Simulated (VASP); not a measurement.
```xyz
3
Lattice="1.7391 -3.0122 0.0000 1.7391 3.0122 0.0000 0.0000 0.0000 5.8140" Properties=species:S:1:pos:R:3 pbc="T T T"
Ti     0.0000     0.0000     0.0000
S      1.7391     1.0041     1.4535
S      1.7391    -1.0041     4.3605
```

Level of theory: PBE GGA + U (Dudarev), VASP's PBE PAW potentials (set 64) (plane waves; VASP). Run with 400 eV cut-off, 9×9×5 Γ-centred mesh, first-order Methfessel-Paxton smearing of 0.10 eV, potentials Ti_sv S, U − J: Ti 1.00 eV.

**Question.** Give the stress tensor in GPa (positive for a compressed cell).

**Answer.** 
```
-4.22   0.00   0.00
 0.00  -4.22   0.00
 0.00   0.00  -3.74
```
The pressure is its mean diagonal, -4.06 GPa.

The compound is TiS2 in the 1T layered structure. The cell was not relaxed at this level. The run is one of a series of settings (LDAU = .TRUE., LDAUJ = 0 0, LDAUL = 2 -1, LDAUTYPE = 2, LDAUU = 1.0 0 against the base run), some of them coarse on purpose.
